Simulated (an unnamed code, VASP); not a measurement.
# Cross-check of Mo8C (C/Mo(110)) between VASP and the unnamed code, part 2 of 3

One calculation is typed for both programs; each brings its own data sets. How far apart do they land? Of the first pair: The structure shown is the start of the unnamed-code relaxation below; VASP solves that cell, so the two are compared at the walk's first step.

VASP 6.6.1 and the unnamed code.

So far: Set-up; the unnamed code: relaxation, PBE.

### Step 3. VASP: single point, PBE, start cell, pair 1

Level of this step: PBE; plane waves and PAW (Mo_sv, C) (VASP).

The same cell, functional, mesh and smearing now go to VASP, with its own data sets.

Lines of VASP's logs that name or quote its potential files are left out.

Input file INCAR:

```
SYSTEM = Mo8C
PREC = Accurate
ENCUT = 520
EDIFF = 1E-06
NELM = 120
ISMEAR = -1
SIGMA = 0.1
LREAL = .FALSE.
ALGO = Normal
GGA = PE
NBANDS = 143
LASPH = .TRUE.
LORBIT = 11
LWAVE = .FALSE.
LCHARG = .FALSE.
ISIF = 2
LDIPOL = .TRUE.
IDIPOL = 3
DIPOL = 0.5 0.5 0.49
LVHAR = .TRUE.
GGA_COMPAT = .FALSE.
NELMDL = -8
KPAR = 4
```

Input file POSCAR:

```
Mo8C
1.0
    4.4547727214     -3.1500000000      0.0000000000
    4.4547727214      3.1500000000      0.0000000000
    0.0000000000      0.0000000000     26.2992768845
Mo C
16 2
Direct
    0.0000000156      0.0000000156      0.3422147323
    0.2500000157      0.2500000157      0.4269085439
    0.0000000156      0.0000000156      0.5124477779
    0.2500000157      0.2500000157      0.5940527593
    0.0000000156      0.5000000156      0.3422147323
    0.2500000156      0.7500000157      0.4269085439
    0.0000000156      0.5000000156      0.5124477779
    0.2500000156      0.7500000157      0.5940527593
    0.5000000156      0.0000000156      0.3422147323
    0.7500000157      0.2500000156      0.4269085439
    0.5000000156      0.0000000156      0.5124477779
    0.7500000157      0.2500000156      0.5940527593
    0.5000000157      0.5000000157      0.3422147323
    0.7500000156      0.7500000156      0.4269085439
    0.5000000157      0.5000000157      0.5124477779
    0.7500000156      0.7500000156      0.5940527593
    0.0000000156      0.0000000156      0.6577852720
    0.5000000157      0.5000000157      0.6577852720
```

Input file KPOINTS:

```
Automatic mesh
0
Gamma
6 6 1
0 0 0
```

Potentials, in the order of the species: Mo_sv and C (PBE family, release 64).

Run with:

```sh
> mpirun -np 4 vasp_std
```

Numbers of over 12 decimals in the logs are rounded to 6 here.

The program printed:

```text
[banner, memory and clock lines left out]
running    4 mpi-ranks, on    1 nodes
 distrk:  each k-point on    1 cores,    4 groups
 distr:  one band on    1 cores,    1 groups

 POSCAR found type information on POSCAR MoC
 POSCAR found :  2 types and      18 ions
|                                                                             |
|               ----> ADVICE to this user running VASP <----                  |
|                                                                             |
|     You have a (more or less) 'large supercell' and for larger cells it     |
|     might be more efficient to use real-space projection operators.         |
|     Therefore, try LREAL= Auto in the INCAR file.                           |
|     Mind: For very accurate calculation, you might also keep the            |
|     reciprocal projection scheme (i.e. LREAL=.FALSE.).                      |
|                                                                             |

 LDA part: xc-table for (Slater+PW92), standard interpolation
 POSCAR, INCAR and KPOINTS ok, starting setup
 FFT: planning ... GRIDC
 FFT: planning ... GRID_SOFT
 FFT: planning ... GRID
 WAVECAR not read
 entering main loop
       N       E                     dE             d eps       ncg     rms          rms(c)
DAV:   1     0.253603938866E+04    0.25360E+04   -0.14584E+05  4654   0.148E+03
DAV:   2    -0.878229573208E+02   -0.26239E+04   -0.25515E+04  4209   0.448E+02
DAV:   3    -0.189462657945E+03   -0.10164E+03   -0.97152E+02  4908   0.764E+01
DAV:   4    -0.193766608458E+03   -0.43040E+01   -0.42067E+01  4900   0.117E+01
DAV:   5    -0.193942959771E+03   -0.17635E+00   -0.17497E+00  4972   0.197E+00
DAV:   6    -0.193952205677E+03   -0.92459E-02   -0.92094E-02  4964   0.377E-01
DAV:   7    -0.193952694084E+03   -0.48841E-03   -0.48737E-03  4548   0.784E-02
DAV:   8    -0.193952731113E+03   -0.37029E-04   -0.36970E-04  4332   0.179E-02    0.562E+01
DAV:   9    -0.329283978578E+03   -0.13533E+03   -0.70547E+02  5368   0.621E+01    0.691E+01
DAV:  10    -0.253622443745E+03    0.75662E+02   -0.14974E+03  5428   0.512E+01    0.608E+01
DAV:  11    -0.183657039534E+03    0.69965E+02   -0.29723E+02  5148   0.346E+01    0.190E+01
DAV:  12    -0.185684154389E+03   -0.20271E+01   -0.14656E+02  5316   0.218E+01    0.195E+01
DAV:  13    -0.179428854227E+03    0.62553E+01   -0.48346E+01  5004   0.121E+01    0.135E+01
DAV:  14    -0.179723313835E+03   -0.29446E+00   -0.32819E+00  5092   0.303E+00    0.131E+01
[...]
DAV:  33    -0.179150329881E+03   -0.24492E-04   -0.12477E-05  3492   0.908E-03    0.646E-03
DAV:  34    -0.179150340933E+03   -0.11051E-04   -0.19659E-06  3133   0.354E-03    0.392E-03
DAV:  35    -0.179150347554E+03   -0.66209E-05   -0.37608E-07  2364   0.175E-03    0.260E-03
DAV:  36    -0.179150356638E+03   -0.90845E-05   -0.87152E-07  2749   0.244E-03    0.202E-03
DAV:  37    -0.179150359108E+03   -0.24703E-05   -0.26528E-07  2324   0.135E-03    0.119E-03
DAV:  38    -0.179150360453E+03   -0.13444E-05   -0.13732E-07  2229   0.647E-04    0.109E-03
DAV:  39    -0.179150362748E+03   -0.22954E-05   -0.13077E-07  2404   0.740E-04    0.550E-04
DAV:  40    -0.179150363114E+03   -0.36594E-06   -0.33351E-08  2140   0.355E-04
   1 F= -.17915036E+03 E0= -.17891437E+03  d E =-.471989E+00
```

From OUTCAR (step 3):

```text
ion  position               nearest neighbor table
   1  0.000  0.000  0.342-   6 2.73  10 2.73   9 2.73   5 2.73   5 2.73   9 2.73  14 3.15   2 3.15
                            13 3.15  13 3.15
   2  0.250  0.250  0.427-   5 2.73   9 2.73   6 2.73  10 2.73   6 2.73  10 2.73   7 2.75  11 2.75
                            13 3.15   1 3.15  14 3.15  14 3.15  15 3.17   3 3.17
   3  0.000  0.000  0.512-   8 2.66  12 2.66  11 2.73   7 2.73   7 2.73  11 2.73   6 2.75  10 2.75
                            16 3.09   4 3.09  15 3.15  15 3.15  14 3.17   2 3.17
   4  0.250  0.250  0.594-   7 2.66  11 2.66   8 2.73  12 2.73   8 2.73  12 2.73  15 3.09   3 3.09
                            16 3.15  16 3.15
   5  0.000  0.500  0.342-   2 2.73  14 2.73  13 2.73   1 2.73   1 2.73  13 2.73  10 3.15   6 3.15
                             9 3.15   9 3.15
   6  0.250  0.750  0.427-   1 2.73  13 2.73  14 2.73   2 2.73   2 2.73  14 2.73   3 2.75  15 2.75
                             9 3.15   5 3.15  10 3.15  10 3.15  11 3.17   7 3.17
   7  0.000  0.500  0.512-   4 2.66  16 2.66  15 2.73   3 2.73   3 2.73  15 2.73  14 2.75   2 2.75
                            12 3.09   8 3.09  11 3.15  11 3.15  10 3.17   6 3.17
   8  0.250  0.750  0.594-  17 2.30  18 2.30   3 2.66  15 2.66  16 2.73   4 2.73   4 2.73  16 2.73
                            11 3.09   7 3.09  12 3.15  12 3.15
   9  0.500  0.000  0.342-   2 2.73  14 2.73  13 2.73   1 2.73   1 2.73  13 2.73   6 3.15  10 3.15
                             5 3.15   5 3.15
  10  0.750  0.250  0.427-   1 2.73  13 2.73  14 2.73   2 2.73  14 2.73   2 2.73   3 2.75  15 2.75
                             5 3.15   9 3.15   6 3.15   6 3.15   7 3.17  11 3.17
  11  0.500  0.000  0.512-   4 2.66  16 2.66  15 2.73   3 2.73   3 2.73  15 2.73  14 2.75   2 2.75
                             8 3.09  12 3.09   7 3.15   7 3.15   6 3.17  10 3.17
  12  0.750  0.250  0.594-  17 2.30  18 2.30   3 2.66  15 2.66  16 2.73   4 2.73  16 2.73   4 2.73
                             7 3.09  11 3.09   8 3.15   8 3.15
  13  0.500  0.500  0.342-   6 2.73  10 2.73   9 2.73   5 2.73   9 2.73   5 2.73  14 3.15   2 3.15
                             1 3.15   1 3.15
  14  0.750  0.750  0.427-   5 2.73   9 2.73  10 2.73   6 2.73   6 2.73  10 2.73   7 2.75  11 2.75
                            13 3.15   1 3.15   2 3.15   2 3.15  15 3.17   3 3.17
  15  0.500  0.500  0.512-   8 2.66  12 2.66  11 2.73   7 2.73  11 2.73   7 2.73   6 2.75  10 2.75
                            16 3.09   4 3.09   3 3.15   3 3.15  14 3.17   2 3.17
  16  0.750  0.750  0.594-   7 2.66  11 2.66  12 2.73   8 2.73   8 2.73  12 2.73  15 3.09   3 3.09
                             4 3.15   4 3.15
  17  0.000  0.000  0.658-   8 2.30  12 2.30
  18  0.500  0.500  0.658-   8 2.30  12 2.30

  LATTYP: Found a base centered orthorhombic cell.
 ALAT       =     6.3000000000
 B/A-ratio  =     1.4142135623
 C/A-ratio  =     4.1744883944

 Subroutine GETGRP returns: Found  4 space group operations
 (whereof  4 operations were pure point group operations)

The static configuration has the point symmetry C_2v.

 Found     13 irreducible k-points:

   k-points           NKPTS =     13   k-points in BZ     NKDIM =     13   number of bands    NBANDS=    143

   dimension x,y,z NGX =    42 NGY =   42 NGZ =  196
   dimension x,y,z NGXF=    84 NGYF=   84 NGZF=  392

   ENCUT  =  520.0 eV  38.22 Ry    6.18 a.u.  10.14 10.14 48.90*2*pi/ulx,y,z

   NELECT =     232.0000    total number of electrons

 k-points in reciprocal lattice and weights: Automatic mesh
   0.00000000  0.00000000  0.00000000       0.028
   0.16666667  0.00000000  0.00000000       0.111
   0.33333333  0.00000000  0.00000000       0.111
   0.50000000  0.00000000  0.00000000       0.056
   0.16666667  0.16666667  0.00000000       0.056
   0.33333333  0.16666667  0.00000000       0.111
   0.50000000  0.16666667  0.00000000       0.111
  -0.33333333  0.16666667  0.00000000       0.111
  -0.16666667  0.16666667  0.00000000       0.056
   0.33333333  0.33333333  0.00000000       0.056
   0.50000000  0.33333333  0.00000000       0.111
  -0.33333333  0.33333333  0.00000000       0.056
   0.50000000  0.50000000  0.00000000       0.028

 dipolmoment           0.000000      0.000000      0.270722 electrons x Angstroem

 average (electrostatic) potential at core
       1 -80.7933       2 -80.9326       3 -80.8423       4 -80.7789       5 -80.7421
       6 -80.8983       7 -80.7904       8 -80.8002       9 -80.7421      10 -80.8983
      11 -80.7904      12 -80.8002      13 -80.7933      14 -80.9326      15 -80.8423
      16 -80.7789      17 -54.2183      18 -54.2183

 E-fermi :   0.8998

 k-point     1 :       0.0000    0.0000    0.0000
  band No.  band energies     occupation
    ...
    107       0.2905      1.99549
    108       0.4074      1.98557
    109       0.7621      1.59712
    110       0.8072      1.43242
    111       0.9993      0.53979
    112       1.0438      0.38315
    113       1.1802      0.11419
    114       1.4636      0.00710
    115       1.4838      0.00580
    116       1.6392      0.00123
    ...

 k-point     2 :       0.1667    0.0000    0.0000
  band No.  band energies     occupation
    ...
    108       0.2778      1.99603
    109       0.4272      1.98243
    110       0.6109      1.89463
    111       0.6218      1.88317
    112       0.8838      1.07982
    113       1.0641      0.32423
    114       1.2785      0.04431
    115       1.3214      0.02909
    116       1.4064      0.01253
    117       1.6664      0.00094
    ...

 k-point     3 :       0.3333    0.0000    0.0000
  band No.  band energies     occupation
    ...
    111       0.2806      1.99592
    112       0.3199      1.99396
    113       0.4766      1.97138
    114       0.5435      1.94486
    115       0.6831      1.79454
    116       1.0387      0.39914
    117       1.1319      0.17890
    118       1.2960      0.03734
    119       1.3629      0.01931
    120       1.5060      0.00465
    ...

  Total      -10.8869101    -11.0072091    -14.1234672      0.0000000      0.0000000      0.0000000
  in kB      -23.6322629    -23.8933965    -30.6578714      0.0000000      0.0000000      0.0000000
  external PRESSURE =     -26.0611769 kB  Pullay stress =       0.0000000 kB

  energy-cutoff  :      520.00
  volume of cell :      738.09
      direct lattice vectors                 reciprocal lattice vectors
     4.454772721 -3.150000000  0.000000000     0.112239172 -0.158730159  0.000000000
     4.454772721  3.150000000  0.000000000     0.112239172  0.158730159  0.000000000
     0.000000000  0.000000000 26.299276884     0.000000000  0.000000000  0.038023859

 POSITION                                       TOTAL-FORCE (eV/Angst)
 -----------------------------------------------------------------------------------
      0.00000      0.00000      9.00000        -0.000000      0.000000      0.397505
      2.22739      0.00000     11.22739         0.000000      0.000000     -0.552529
      0.00000      0.00000     13.47701         0.000000      0.000000     -0.837400
      2.22739      0.00000     15.62316        -0.000000      0.000000      1.516919
      2.22739      1.57500      9.00000         0.000000      0.000000      0.589867
      4.45477      1.57500     11.22739         0.000000      0.000000     -0.484925
      2.22739      1.57500     13.47701        -0.000000      0.000000     -0.165114
      4.45477      1.57500     15.62316         0.000000      0.000000      3.822331
      2.22739     -1.57500      9.00000        -0.000000      0.000000      0.589867
      4.45477     -1.57500     11.22739         0.000000      0.000000     -0.484925
      2.22739     -1.57500     13.47701         0.000000      0.000000     -0.165114
      4.45477     -1.57500     15.62316         0.000000      0.000000      3.822331
      4.45477      0.00000      9.00000         0.000000      0.000000      0.397505
      6.68216      0.00000     11.22739        -0.000000      0.000000     -0.552529
      4.45477      0.00000     13.47701         0.000000      0.000000     -0.837400
      6.68216      0.00000     15.62316         0.000000      0.000000      1.516919
      0.00000      0.00000     17.29928         0.000000      0.000000     -4.286653
      4.45477      0.00000     17.29928         0.000000      0.000000     -4.286653
 -----------------------------------------------------------------------------------
    total drift:                               -0.003893     -0.000000     -0.000469

  FREE ENERGIE OF THE ION-ELECTRON SYSTEM (eV)
  ---------------------------------------------------
  free  energy   TOTEN  =      -179.1503631140 eV

  energy  without entropy=     -178.6783741587  energy(sigma->0) =     -178.91436864

 vacuum level on the upper side and lower side of the slab         7.269         5.524

 total charge
# of ion       s       p       d       tot
------------------------------------------
    1        2.372   6.128   3.879  12.379
    2        2.379   6.199   3.903  12.481
    3        2.383   6.211   3.935  12.528
    4        2.355   6.145   3.892  12.391
    5        2.371   6.127   3.887  12.386
    6        2.378   6.200   3.909  12.486
    7        2.380   6.209   3.941  12.530
    8        2.371   6.199   3.902  12.471
    9        2.371   6.127   3.887  12.386
   10        2.378   6.200   3.909  12.486
   11        2.380   6.209   3.941  12.530
   12        2.371   6.199   3.902  12.471
   13        2.372   6.128   3.879  12.379
   14        2.379   6.199   3.903  12.481
   15        2.383   6.211   3.935  12.528
   16        2.355   6.145   3.892  12.391
   17        0.978   1.107   0.000   2.084
   18        0.978   1.107   0.000   2.084
--------------------------------------------------
tot         39.932 101.048  62.495 203.475

[... 3 further parts left out ...]
```

### Step 4. Comparison

Known differences besides the potentials themselves: the cutoff is 420 eV in the unnamed code and 520 eV in VASP. Total energies have different zeros and are not compared.

Forces on 8 of the 18 atoms, those with the largest forces and the largest differences (eV/Å; atoms numbered as in POSCAR):

```
atom       unnamed x, y, z          VASP x, y, z
 Mo3  0.000, 0.000, -0.830  0.000, 0.000, -0.837
 Mo4   0.000, 0.000, 1.492   0.000, 0.000, 1.517
 Mo8   0.000, 0.000, 3.808   0.000, 0.000, 3.822
Mo12   0.000, 0.000, 3.808   0.000, 0.000, 3.822
Mo13   0.000, 0.000, 0.419   0.000, 0.000, 0.398
Mo16   0.000, 0.000, 1.492   0.000, 0.000, 1.517
 C17  0.000, 0.000, -4.306  0.000, 0.000, -4.287
 C18  0.000, 0.000, -4.306  0.000, 0.000, -4.287
```

The forces differ by 9.1 meV/Å r.m.s., which is 0.8 % of the r.m.s. force of 1.172 eV/Å (both taken over all components). Where the cell holds vacuum, a pressure given here is an average over it and none of the material.

### Step 5. The unnamed code: relaxation, PBE

This run makes the geometry at which the two programs are then compared.

The structure compared here is the end of the unnamed-code relaxation.

This is the run of step 2 again, met here at its other cell.

(Part 2 of 3 ends here.)

[Lines on the potential files, build, host, timing and source positions are cut from VASP's logs without a mark.]

[Logs are printed without paths, hosts, clocks, repeated set-up lines and the standing remarks that a program may print on its own settings, such as how far it seeks lower states.]

[Hosts, paths, dates, database ids (printed as entryN), source tags and the programs' standing remarks are cut or masked in the printed files.]

[VASP runs that did not converge can be left out without a line of their own.]
